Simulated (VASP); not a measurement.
# From one sheet to two: SnS monolayer

Aim: relax SnS monolayer, place its levels against the vacuum, then find how two sheets stack and bind.

Method: PBE with D3(BJ); plane waves and PAW (Sn, S), in the first sound run; inputs show where later runs differ, in VASP 6.6.1.

This is a report of a sequence of runs, with most program output left out.

### Step 1. The starting structure

The cell holds 4 atoms: 2 Sn and 2 S. Cell: a = 4.300 Å, b = 4.060 Å, c = 22.000 Å, α = 90.0°, β = 90.0°, γ = 90.0°. Vacuum lies along c.

As a file:

```xyz
4
Lattice="4.3000 0.0000 0.0000 0.0000 4.0600 0.0000 0.0000 0.0000 22.0000" Properties=species:S:1:pos:R:3
Sn    0.5160    0.0000   12.4000
Sn    2.6660    2.0300    9.6000
S     2.1500    2.0300   12.2000
S     0.0000    0.0000    9.8000
```

### Step 2. Relaxing the monolayer

The sheet's cell relaxes in its plane with the atoms, while the vacuum is kept.

INCAR

```
SYSTEM = SnS
PREC = Normal
ENCUT = 350
EDIFF = 1E-06
NELM = 120
ISMEAR = 0
SIGMA = 0.03
LREAL = .FALSE.
ALGO = Normal
GGA = PE
IVDW = 12
NBANDS = 16
LORBIT = 11
LWAVE = .FALSE.
LCHARG = .FALSE.
KPAR = 4
IBRION = 2
NSW = 50
ISIF = 3
EDIFFG = -0.015
POTIM = 0.4
IDIPOL = 3
LDIPOL = .TRUE.
DIPOL = 0.5 0.5 0.5
LATTICE_CONSTRAINTS = .TRUE. .TRUE. .FALSE.
```

POSCAR

```
SnS
1.0
    4.3000000000      0.0000000000      0.0000000000
    0.0000000000      4.0600000000      0.0000000000
    0.0000000000      0.0000000000     22.0000000000
Sn S
2 2
Direct
    0.1200000000      0.0000000000      0.5636363636
    0.6200000000      0.5000000000      0.4363636364
    0.5000000000      0.5000000000      0.5545454545
    0.0000000000      0.0000000000      0.4454545455
```

KPOINTS

```
Automatic mesh
0
Gamma
7 8 1
0 0 0
```

PAW data sets: Sn and S (PBE family, release 64).

Started as:

```console
mpirun -np 4 vasp_std
```

Wall time 69 s (4 MPI ranks of AMD EPYC 9R45, shared host); peak memory 0.95 GiB; 4.6 min of CPU time.

The gap is read on the k-mesh alone, so it is an upper bound where the band edges lie off the mesh. The data set Sn keeps the semicore shell frozen, which is cheaper and a little less accurate. The run keeps the 4 symmetry operations of its start, so it cannot find a distortion of lower symmetry.

Step by step:

| step | energy less that of the first step (eV) | largest force (eV/Å) | pressure (GPa) | volume (Å³) |
| --- | --- | --- | --- | --- |
| 1 | 0.0000 | 0.6491 | 0.54 | 384.08 |
| 2 | -0.0806 | 0.3208 | -0.12 | 399.21 |
| 3 | -0.0821 | 0.2953 | -0.24 | 401.64 |
| 4 | -0.0954 | 0.2220 | -0.13 | 399.37 |
| 5 | -0.1087 | 0.1636 | 0.07 | 394.05 |
| 6 | -0.1088 | 0.1709 | 0.08 | 393.74 |
| 7 | -0.1119 | 0.1166 | 0.02 | 393.96 |
| 8 | -0.1135 | 0.0796 | -0.10 | 394.38 |
| 9 | -0.1154 | 0.0782 | -0.08 | 392.68 |
| 10 | -0.1180 | 0.0762 | -0.05 | 387.60 |
| 11 | -0.1180 | 0.0760 | -0.04 | 386.93 |
| 12 | -0.1191 | 0.0506 | -0.01 | 386.75 |
| 13 | -0.1198 | 0.0256 | 0.03 | 386.52 |
| 14 | -0.1198 | 0.0316 | 0.04 | 386.47 |
| 15 | -0.1202 | 0.0275 | 0.02 | 387.75 |
| 16 | -0.1203 | 0.0236 | -0.01 | 389.04 |
| 17 | -0.1203 | 0.0249 | 0.00 | 388.66 |
| 18 | -0.1204 | 0.0176 | 0.00 | 388.71 |
| 19 | -0.1206 | 0.0211 | -0.01 | 388.87 |
| 20 | -0.1208 | 0.0133 | 0.00 | 388.88 |

| cell as run | before | after | change |
| --- | --- | --- | --- |
| a (Å) | 4.300 | 4.346 | +1.1 % |
| b (Å) | 4.060 | 4.068 | +0.2 % |

The atoms that moved most (Å, along periodic axes as changes of fractional coordinates times the final cell, across vacuum about the mean position):

| atom | dx | dy | dz | length |
| --- | --- | --- | --- | --- |
| S3 | 0.059 | 0.000 | -0.103 | 0.119 |
| S4 | 0.059 | 0.000 | 0.103 | 0.119 |
| Sn2 | -0.059 | 0.000 | -0.068 | 0.090 |
| Sn1 | -0.059 | 0.000 | 0.068 | 0.090 |

The relaxed structure:

```cif
data_structure
_symmetry_space_group_name_H-M 'P 1'
_symmetry_Int_Tables_number 1
_cell_length_a 4.3456
_cell_length_b 4.0676
_cell_length_c 22.0000
_cell_angle_alpha 90.000
_cell_angle_beta 90.000
_cell_angle_gamma 90.000
_cell_volume 388.88
loop_
_atom_site_label
_atom_site_type_symbol
_atom_site_fract_x
_atom_site_fract_y
_atom_site_fract_z
_atom_site_occupancy
Sn1 Sn 0.10643 0.00000 0.56672 1
Sn2 Sn 0.60643 0.50000 0.43328 1
S3 S 0.51357 0.50000 0.54985 1
S4 S 0.01357 0.00000 0.45015 1
```

Numbers from this step:

| Quantity | Value |
| --- | --- |
| electronic cycles | 149 |
| electrons | 20 |
| free energy (TOTEN) | -18.44 eV |
| Fermi energy | -2.306 eV |
| metallic | no |
| dipole moment | 0, 0, 0 e·Å |
| gap on the k-mesh | 1.680 eV |
| least direct gap on the k-mesh | 1.766 eV |

The run ended after 20 ionic steps, 0.121 eV below its first step, once forces and stress met EDIFFG = -0.015.

### Step 3. A second relaxation

The plane waves were chosen for the start cell, so the relaxation is repeated from its end.

Edit INCAR of step 2 so:

```diff
@@ -17,3 +17,3 @@
 IBRION = 2
-NSW = 50
+NSW = 30
 ISIF = 3
```

POSCAR

```
SnS
1.0
    4.3456146273      0.0000000000      0.0000000000
    0.0000000000      4.0676482876      0.0000000000
    0.0000000000      0.0000000000     22.0000000000
Sn S
2 2
Direct
    0.1064251893      0.0000000000      0.5667176399
    0.6064251893      0.5000000000      0.4332823601
    0.5135748107      0.5000000000      0.5498537267
    0.0135748107      0.0000000000      0.4501462733
```

KPOINTS is that of step 2.

Started as:

```console
mpirun -np 4 vasp_std
```

Run time: 9.8 s. Hardware: 4 MPI ranks; peak memory 0.91 GiB; 37 s of CPU time.

Little changed from the start: no atom moved by 0.005 Å and no cell edge by 0.1 %.

This step gave:

* electronic cycles: 22

The start already met the threshold, so nothing moved.

### Step 4. Vacuum level and density of states

A static run writes the electrostatic potential without exchange and correlation (LVHAR), which is flat in the vacuum and gives the level to count from. The dipole correction cancels the field that unlike faces would set up across the vacuum.

INCAR

```
SYSTEM = SnS
PREC = Normal
ENCUT = 350
EDIFF = 1E-06
NELM = 120
ISMEAR = 0
SIGMA = 0.03
LREAL = .FALSE.
ALGO = Fast
GGA = PE
IVDW = 12
NBANDS = 16
LORBIT = 11
LWAVE = .FALSE.
LCHARG = .TRUE.
IDIPOL = 3
LDIPOL = .TRUE.
DIPOL = 0.5 0.5 0.5
LVHAR = .TRUE.
LVACPOTAV = .TRUE.
NEDOS = 1500
LELF = .TRUE.
```

POSCAR is that of step 3.

KPOINTS is that of step 3.

KPOINTS_OPT

```
Line mode
14
Line-mode
Reciprocal
  0.00000000   0.00000000   0.00000000 GAMMA
 -0.50000000   0.00000000   0.00000000 X

 -0.50000000   0.00000000   0.00000000 X
 -0.50000000  -0.50000000   0.00000000 S

 -0.50000000  -0.50000000   0.00000000 S
  0.00000000  -0.50000000   0.00000000 Y

  0.00000000  -0.50000000   0.00000000 Y
  0.00000000   0.00000000   0.00000000 GAMMA

  0.00000000   0.00000000   0.00000000 GAMMA
 -0.50000000  -0.50000000   0.00000000 S
```

Started as:

```console
mpirun -np 4 vasp_std
```

It took 19 s on 4 MPI ranks; peak memory 0.68 GiB; 74 s of CPU time.

This step gave:

```yaml
electronic_cycles: 21
fermi_energy: -2.354 eV
least_gap_on_mesh_and_path: 1.656 eV
least_direct_gap_on_mesh_and_path: 1.730 eV
vacuum_levels: 2.236, 2.236 eV
ionisation_potentials_of_the_upper_and_lower_face: 4.718, 4.718 eV
electron_affinities_of_the_upper_and_lower_face: 3.063, 3.063 eV
```

The electronic bands at the labelled points (eV, zero at the valence-band top; v1 is the highest filled band, c1 the lowest empty one):

| point | v4 | v3 | v2 | v1 | c1 | c2 | c3 | c4 |
| --- | --- | --- | --- | --- | --- | --- | --- | --- |
| Γ | -2.87 | -1.58 | -1.48 | 0.00 | 1.77 | 3.37 | 3.76 | 4.04 |
| 0.46 of the way | -2.36 | -1.51 | -0.55 | -0.43 | 2.26 | 2.52 | 3.43 | 3.69 |
| X | -1.80 | -1.80 | -0.33 | -0.33 | 2.05 | 2.05 | 3.30 | 3.30 |
| 0.46 of the way | -2.08 | -2.08 | -0.88 | -0.88 | 2.75 | 2.75 | 3.91 | 3.91 |
| S | -3.07 | -3.07 | -1.28 | -1.28 | 3.59 | 3.59 | 4.42 | 4.42 |
| 0.46 of the way | -2.31 | -2.31 | -1.13 | -1.13 | 2.81 | 2.81 | 3.97 | 3.97 |
| Y | -1.73 | -1.73 | -0.55 | -0.55 | 1.94 | 1.94 | 3.01 | 3.01 |
| 0.46 of the way | -2.32 | -1.48 | -0.65 | -0.42 | 2.27 | 2.37 | 3.32 | 3.61 |
| Γ | -2.87 | -1.58 | -1.48 | 0.00 | 1.77 | 3.37 | 3.76 | 4.04 |
| 0.46 of the way | -2.25 | -1.49 | -0.88 | -0.30 | 2.33 | 2.90 | 2.99 | 4.11 |
| S | -3.07 | -3.07 | -1.28 | -1.28 | 3.59 | 3.59 | 4.42 | 4.42 |

Of the projections kept (Sn, S), the largest for each band there; the rest of the weight can lie on other orbitals:

| point | v4 | v3 | v2 | v1 | c1 | c2 | c3 | c4 |
| --- | --- | --- | --- | --- | --- | --- | --- | --- |
| Γ | S 0.66 | S 0.77 | S 0.77 | S 0.62 | Sn 0.90 | Sn 0.86 | Sn 0.70 | Sn 0.84 |
| X | S 0.78 | S 0.78 | Sn 0.53 | Sn 0.53 | Sn 0.70 | Sn 0.70 | Sn 0.92 | Sn 0.92 |
| S | S 0.59 | S 0.59 | S 0.52 | S 0.52 | Sn 0.82 | Sn 0.82 | Sn 0.55 | Sn 0.55 |
| Y | S 0.82 | S 0.82 | Sn 0.63 | Sn 0.63 | Sn 0.71 | Sn 0.71 | Sn 0.89 | Sn 0.89 |
| Γ | S 0.66 | S 0.77 | S 0.77 | S 0.62 | Sn 0.90 | Sn 0.86 | Sn 0.70 | Sn 0.84 |
| S | S 0.59 | S 0.59 | S 0.52 | S 0.52 | Sn 0.82 | Sn 0.82 | Sn 0.55 | Sn 0.55 |

Zero at the Fermi level. Planar average of the electrostatic potential against height:

| height (Å) | planar average of the electrostatic potential (eV) |
| --- | --- |
| 0 | 4.59 |
| 1 | 4.59 |
| 2 | 4.59 |
| 3 | 4.59 |
| 4 | 4.59 |
| 5 | 4.59 |
| 6 | 4.59 |
| 7 | 4.55 |
| 8 | 4.02 |
| 9 | -2.91 |
| 10 | -11.4 |
| 11 | 2.43 |
| 12 | -11.4 |
| 13 | -2.91 |
| 14 | 4.02 |
| 15 | 4.55 |
| 16 | 4.59 |
| 17 | 4.59 |
| 18 | 4.59 |
| 19 | 4.59 |
| 20 | 4.59 |
| 21 | 4.59 |

Density of states in the PAW spheres, an atom over height of the layer and energy from the Fermi level.

Ten even steps from '0' (0.00 states/eV) to '9' (0.92 states/eV), each cell a mean:
```
0000
0000
5665
5555
3333
3663
3993
3663
3663
5775
3333
2222
1111
0000
1001
1001
2112
7227
9229
8118
0000
0000
```
Columns: height of the layer (Å) from 9.5 to 12.5 (not evenly spaced); rows upwards: energy from the Fermi level (eV) from -7.9 to 0.5.

ELF in the ca plane at fractional y = 0.000, with atoms of Sn and S within 0.2 Å of it. It is the smooth field of the valence electrons, not physical close to the nuclei.

Ten even steps from '0' (0.00) to '9' (0.99), each cell a mean:
```
00000000000000000036886678657899999975340000
00000000000010000013678887424688887631001000
00000000000000000001356764101234432100000000
00000000000000000000123321000000000000000000
00000000000000000000000000000000000000000000
00000000000000000000000000000111100000000000
00000000000000000000112221012345543100000000
00000000000000000002467764235788887632000000
00000000000000000025788887557899999874210000
00000000000000000147898788778999999986330000
00000000000002000147885378778999999986410000
```
Columns run along c (16.0 Å, from fractional 0.08 to 0.81 of the cell), rows up along a (4.3 Å). Atoms in or near the plane, at fractional coordinates: Sn at (0.57, 0.11), S at (0.45, 0.01).

Valence density in the ca plane at fractional y = 0.000, with atoms of Sn and S within 0.2 Å of it. It is the smooth field of the valence electrons, not physical close to the nuclei.

Ten steps, logarithmic in the rise over the least value, from '0' (0.0 e/Å³) to '9' (1.1 e/Å³), each cell a mean:
```
22222222222222222346899999766667654332222222
22222222222222222345789997656666543332222222
22222222222222222334567776544555433322222222
22222222222222222334455554444444333222222222
22222222222222222333444444344444333222222222
22222222222222222333344444444554433322222222
22222222222222222333445544455665543322222222
22222222222222222334567765556666654332222222
22222222222222222335689987666556764332222222
22222222222222222346899999775006765432222222
22222222222222222346897699876556765332222222
```
Columns run along c (16.0 Å, from fractional 0.08 to 0.81 of the cell), rows up along a (4.3 Å). Atoms in or near the plane, at fractional coordinates: Sn at (0.57, 0.11), S at (0.45, 0.01).

The map of layer states is cut here 0.5 eV above the Fermi level, so it leaves out the states above that.

The vacuum level lies 4.72 eV above the highest filled level at the upper face; both faces agree, as the slab has next to no dipole.

The program found no field-free point at its default tolerance, but its printed level agrees with the flat part of the planar average.

### Step 5. The slab in a field, field -0.1

A field across the slab, with the atoms held, gives the electronic response: the dipole changes linearly with the field, and the energy has a linear term from the slab's own dipole and a quadratic one from its polarisability.

INCAR

```
SYSTEM = SnS
PREC = Normal
ENCUT = 350
EDIFF = 1E-06
NELM = 120
ISMEAR = 0
SIGMA = 0.03
LREAL = .FALSE.
ALGO = Fast
GGA = PE
IVDW = 12
NBANDS = 16
LORBIT = 11
LWAVE = .FALSE.
LCHARG = .FALSE.
KPAR = 4
IDIPOL = 3
LDIPOL = .TRUE.
DIPOL = 0.5 0.5 0.5
EFIELD = -0.1
```

POSCAR is that of step 4.

KPOINTS is that of step 4.

Started as:

```console
mpirun -np 4 vasp_std
```

Elapsed: 9.4 s, on 4 MPI ranks; peak memory 0.88 GiB.

Numbers from this step:

| Property | Result |
| --- | --- |
| electronic cycles | 22 |
| Fermi energy | -2.299 eV |
| dipole moment | 0, 0, -0.05287 e·Å |
| least direct gap on the k-mesh | 1.764 eV |

VASP counts the dipole in electrons times Å, so a positive number points the physical dipole along −c. A positive EFIELD is likewise a physical field along −c.

Energy at zero smearing: -18.44090 eV.

### Step 6. The slab in a field, field 0.1

Edit INCAR of step 5 so:

```diff
@@ -19,2 +19,2 @@
 DIPOL = 0.5 0.5 0.5
-EFIELD = -0.1
+EFIELD = 0.1
```

POSCAR is that of step 5.

KPOINTS is that of step 5.

Started as:

```console
mpirun -np 4 vasp_std
```

Wall time 9.2 s (4 MPI ranks); peak memory 0.88 GiB; 35 s of CPU time.

Numbers from this step:

```yaml
dipole_moment: 0, 0, 0.05287 e·Å
```

Energy at zero smearing: -18.44090 eV.

### Step 7. With spin-orbit coupling

This step: PBE with D3(BJ), spin-orbit coupling; plane waves and PAW (Sn, S) (VASP 6.6.1).

For heavy elements spin-orbit coupling shifts the highest filled levels.

Edit INCAR of step 6 so:

```diff
@@ -11,4 +11,8 @@
 IVDW = 12
-NBANDS = 16
-LORBIT = 11
+LNONCOLLINEAR = .TRUE.
+MAGMOM = 0 0 0 0 0 0 0 0 0 0 0 0
+NBANDS = 32
+GGA_COMPAT = .FALSE.
+LASPH = .TRUE.
+LSORBIT = .TRUE.
 LWAVE = .FALSE.
@@ -19,2 +23 @@
 DIPOL = 0.5 0.5 0.5
-EFIELD = 0.1
```

POSCAR is that of step 6.

KPOINTS is that of step 6.

KPOINTS_OPT is that of step 4.

Started as:

```console
mpirun -np 4 vasp_ncl
```

Wall time 1.9 min (4 MPI ranks); peak memory 3.2 GiB; 7.5 min of CPU time.

LASPH is switched on together with spin-orbit coupling, so the change from the scalar run holds both.

Numbers from this step:

```yaml
electronic_cycles: 23
free_energy_toten: -18.49 eV
fermi_energy: -2.343 eV
least_gap_on_mesh_and_path: 1.582 eV
least_direct_gap_on_mesh_and_path: 1.701 eV
dipole_moment: 0, 0, 0 e·Å
```

On-site spin-orbit energy by atom:

| atom | on-site spin-orbit energy (eV) |
| --- | --- |
| Sn1 | -0.0466 |
| Sn2 | -0.0466 |
| S3 | -0.0024 |
| S4 | -0.0024 |

The electronic bands at the labelled points (eV, zero at the valence-band top; v1 is the highest filled band, c1 the lowest empty one):

| point | v4 | v3 | v2 | v1 | c1 | c2 | c3 | c4 |
| --- | --- | --- | --- | --- | --- | --- | --- | --- |
| Γ | -1.46 | -1.46 | 0.00 | 0.00 | 1.75 | 1.75 | 3.36 | 3.36 |
| 0.46 of the way | -0.57 | -0.57 | -0.42 | -0.42 | 2.20 | 2.20 | 2.55 | 2.55 |
| X | -0.33 | -0.33 | -0.33 | -0.33 | 2.03 | 2.03 | 2.03 | 2.03 |
| 0.46 of the way | -0.92 | -0.92 | -0.85 | -0.85 | 2.64 | 2.64 | 2.82 | 2.82 |
| S | -1.31 | -1.31 | -1.26 | -1.26 | 3.51 | 3.51 | 3.63 | 3.63 |
| 0.46 of the way | -1.17 | -1.15 | -1.12 | -1.09 | 2.68 | 2.78 | 2.86 | 2.87 |
| Y | -0.57 | -0.57 | -0.52 | -0.52 | 1.87 | 1.87 | 1.98 | 1.98 |
| 0.46 of the way | -0.71 | -0.61 | -0.43 | -0.41 | 2.13 | 2.22 | 2.43 | 2.44 |
| Γ | -1.46 | -1.46 | 0.00 | 0.00 | 1.75 | 1.75 | 3.36 | 3.36 |
| 0.46 of the way | -0.89 | -0.88 | -0.31 | -0.30 | 2.29 | 2.34 | 2.82 | 2.84 |
| S | -1.31 | -1.31 | -1.26 | -1.26 | 3.51 | 3.51 | 3.63 | 3.63 |

### Step 8. A rigid stacking

This step: PBE with D3(BJ); plane waves and PAW (Sn, S) (VASP 6.6.1).

System of this step: bilayer of SnS monolayer. The cell holds 8 atoms: 4 Sn and 4 S. Cell: a = 4.346 Å, b = 4.068 Å, c = 25.971 Å, α = 90.0°, β = 90.0°, γ = 90.0°. upper sheet same orientation, shifted by (0.00, 0.00). Vacuum lies along c.

Two rigid sheets are set at a typed distance in several high-symmetry stackings, to find where to start. The upper sheet is shifted or turned in the plane and never flipped over.

INCAR

```
SYSTEM = SnS
PREC = Normal
ENCUT = 350
EDIFF = 1E-05
NELM = 120
ISMEAR = 0
SIGMA = 0.03
LREAL = .FALSE.
ALGO = Fast
GGA = PE
IVDW = 12
NBANDS = 28
LORBIT = 11
LWAVE = .FALSE.
LCHARG = .FALSE.
KPAR = 4
IDIPOL = 3
LDIPOL = .TRUE.
DIPOL = 0.5 0.5 0.5
```

POSCAR

```
SnS
1.0
    4.3456146273      0.0000000000      0.0000000000
    0.0000000000      4.0676482876      0.0000000000
    0.0000000000      0.0000000000     25.9711523112
Sn S
4 4
Direct
    0.1064251900      0.0000000000      0.4403184000
    0.6064251900      0.5000000000      0.3272862100
    0.1064251900      0.0000000000      0.6727137900
    0.6064251900      0.5000000000      0.5596816000
    0.5135748100      0.5000000000      0.4260330800
    0.0135748100      0.0000000000      0.3415715200
    0.5135748100      0.5000000000      0.6584284800
    0.0135748100      0.0000000000      0.5739669200
```

KPOINTS is that of step 7.

Started as:

```console
mpirun -np 4 vasp_std
```

Wall time 17 s (4 MPI ranks); peak memory 1.1 GiB; 67 s of CPU time.

This step gave:

- electronic cycles: 22
- electrons: 40
- free energy (TOTEN): -37.23 eV
- Fermi energy: -0.5134 eV
- gap on the k-mesh: 1.149 eV
- least direct gap on the k-mesh: 1.176 eV

Force by atom:

| atom | x (eV/Å) | y (eV/Å) | z (eV/Å) | size |
| --- | --- | --- | --- | --- |
| Sn1 | -0.0549 | 0.0000 | -0.0103 | 0.0559 |
| Sn2 | 0.0332 | 0.0000 | -0.0513 | 0.0611 |
| Sn3 | 0.0332 | 0.0000 | 0.0513 | 0.0611 |
| Sn4 | -0.0549 | 0.0000 | 0.0103 | 0.0559 |
| S5 | 0.0442 | 0.0000 | 0.0526 | 0.0687 |
| S6 | -0.0225 | 0.0000 | -0.0827 | 0.0857 |
| S7 | -0.0225 | 0.0000 | 0.0827 | 0.0857 |
| S8 | 0.0442 | 0.0000 | -0.0526 | 0.0687 |

Energy at zero smearing: -37.23165 eV.

### Step 9. A rigid stacking

INCAR is that of step 8.

POSCAR

```
SnS
1.0
    4.3456146273      0.0000000000      0.0000000000
    0.0000000000      4.0676482876      0.0000000000
    0.0000000000      0.0000000000     25.9711523112
Sn S
4 4
Direct
    0.1064251900      0.0000000000      0.4403184000
    0.6064251900      0.5000000000      0.3272862100
    0.6064251900      0.0000000000      0.6727137900
    0.1064251900      0.5000000000      0.5596816000
    0.5135748100      0.5000000000      0.4260330800
    0.0135748100      0.0000000000      0.3415715200
    0.0135748100      0.5000000000      0.6584284800
    0.5135748100      0.0000000000      0.5739669200
```

KPOINTS is that of step 8.

Started as:

```console
mpirun -np 4 vasp_std
```

The job ended after 17 s (4 MPI ranks; peak memory 1.1 GiB; 68 s of CPU time).

Energy at zero smearing: -37.32414 eV.

### Step 10. A rigid stacking

INCAR is that of step 9.

POSCAR

```
SnS
1.0
    4.3456146273      0.0000000000      0.0000000000
    0.0000000000      4.0676482876      0.0000000000
    0.0000000000      0.0000000000     25.9711523112
Sn S
4 4
Direct
    0.1064251900      0.0000000000      0.4403184000
    0.6064251900      0.5000000000      0.3272862100
    0.1064251900      0.5000000000      0.6727137900
    0.6064251900      0.0000000000      0.5596816000
    0.5135748100      0.5000000000      0.4260330800
    0.0135748100      0.0000000000      0.3415715200
    0.5135748100      0.0000000000      0.6584284800
    0.0135748100      0.5000000000      0.5739669200
```

KPOINTS is that of step 9.

Started as:

```console
mpirun -np 4 vasp_std
```

The job ended after 17 s (4 MPI ranks; peak memory 1.1 GiB; 66 s of CPU time).

Energy at zero smearing: -37.35799 eV.

### Step 11. A rigid stacking

INCAR is that of step 10.

POSCAR

```
SnS
1.0
    4.3456146273      0.0000000000      0.0000000000
    0.0000000000      4.0676482876      0.0000000000
    0.0000000000      0.0000000000     25.9711523112
Sn S
4 4
Direct
    0.1064251900      0.0000000000      0.4403184000
    0.6064251900      0.5000000000      0.3272862100
    0.6064251900      0.5000000000      0.6727137900
    0.1064251900      0.0000000000      0.5596816000
    0.5135748100      0.5000000000      0.4260330800
    0.0135748100      0.0000000000      0.3415715200
    0.0135748100      0.0000000000      0.6584284800
    0.5135748100      0.5000000000      0.5739669200
```

KPOINTS is that of step 10.

Started as:

```console
mpirun -np 4 vasp_std
```

It took 17 s on 4 MPI ranks; peak memory 1.1 GiB.

Energy at zero smearing: -36.96832 eV.

### Step 12. A rigid stacking

INCAR is that of step 11.

POSCAR

```
SnS
1.0
    4.3456146273      0.0000000000      0.0000000000
    0.0000000000      4.0676482876      0.0000000000
    0.0000000000      0.0000000000     25.9711523112
Sn S
4 4
Direct
    0.1064251900      0.0000000000      0.4403184000
    0.6064251900      0.5000000000      0.3272862100
    0.8935748100      0.0000000000      0.6727137900
    0.3935748100      0.5000000000      0.5596816000
    0.5135748100      0.5000000000      0.4260330800
    0.0135748100      0.0000000000      0.3415715200
    0.4864251900      0.5000000000      0.6584284800
    0.9864251900      0.0000000000      0.5739669200
```

KPOINTS is that of step 11.

Started as:

```console
mpirun -np 4 vasp_std
```

Elapsed: 17 s, on 4 MPI ranks; peak memory 1.1 GiB; 66 s of CPU time.

Energy at zero smearing: -37.18156 eV.

(Continued in part 2 of 2.)

[Lines on the potential files, build, host, timing and source positions are cut from VASP's logs without a mark.]

[Logs are printed without paths, hosts, clocks, repeated set-up lines and the standing remarks that a program may print on its own settings, such as how far it seeks lower states.]

[Hosts, paths, dates, database ids (printed as entryN), source tags and the programs' standing remarks are cut or masked in the printed files.]

[Runs that stopped without an error message from VASP are left out.]

[In band tables of VASP the shares of atoms and orbitals are scaled to a sum of 1 inside the atoms' spheres.]
